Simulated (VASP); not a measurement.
Input:

```cif
data_F4Li4
_chemical_formula_sum 'Li4 F4'
_space_group_name_H-M_alt 'Fm-3m'
_space_group_IT_number 225
_space_group_name_Hall '-F 4 2 3'
_cell_length_a 4.05549
_cell_length_b 4.05549
_cell_length_c 4.05549
_cell_angle_alpha 90.000
_cell_angle_beta 90.000
_cell_angle_gamma 90.000
loop_
_atom_site_label
_atom_site_type_symbol
_atom_site_symmetry_multiplicity
_atom_site_Wyckoff_symbol
_atom_site_fract_x
_atom_site_fract_y
_atom_site_fract_z
_atom_site_occupancy
Li1 Li 4 a 0.00000 0.00000 0.00000 1
F1 F 4 b 0.50000 0.50000 0.50000 1
```
(The calculation used a cell of 2 atoms; values per cell refer to that cell.)

These are PBE GGA, VASP's PBE PAW potentials (set 64) (plane waves; VASP) values and carry that method's errors. Numerical set-up: 600 eV cut-off, 10×10×10 Γ-centred mesh, Gaussian smearing of 0.050 eV, potentials Li_sv F.

Each relaxation starts from this cell; other phases were not tried. The target pressures are met only roughly: the computed pressure is -0.14 GPa in the starting cell, 1.17 GPa in the cell relaxed at 1 GPa and 4.99 GPa in the one relaxed at 5 GPa. The first step in pressure is thus larger than 1 GPa, and its changes are too large for 1 GPa.

Question: The cell is relaxed at 1 GPa. What happens?

Answer: The volume per atom goes from 8.34 to 8.19 Å³ (-1.8 %), and the cell becomes a = b = c = 4.031 Å, α = β = γ = 90.00°, space group Fm-3m. The gap on the mesh goes from 8.91 to 9.07 eV.

Question: The cell is relaxed at 5 GPa. What happens?

Answer: The volume per atom goes from 8.34 to 7.82 Å³ (-6.2 %), and the cell becomes a = 3.9693 Å, b = 3.9693 Å, c = 3.9693 Å, α = 90.00°, β = 90.00°, γ = 90.00°, space group Fm-3m. The gap on the mesh goes from 8.91 to 9.49 eV.

Failed runs are left out, and for metals the shear rows, which the mesh's noise covers.

The compound is LiF in the rock salt structure.
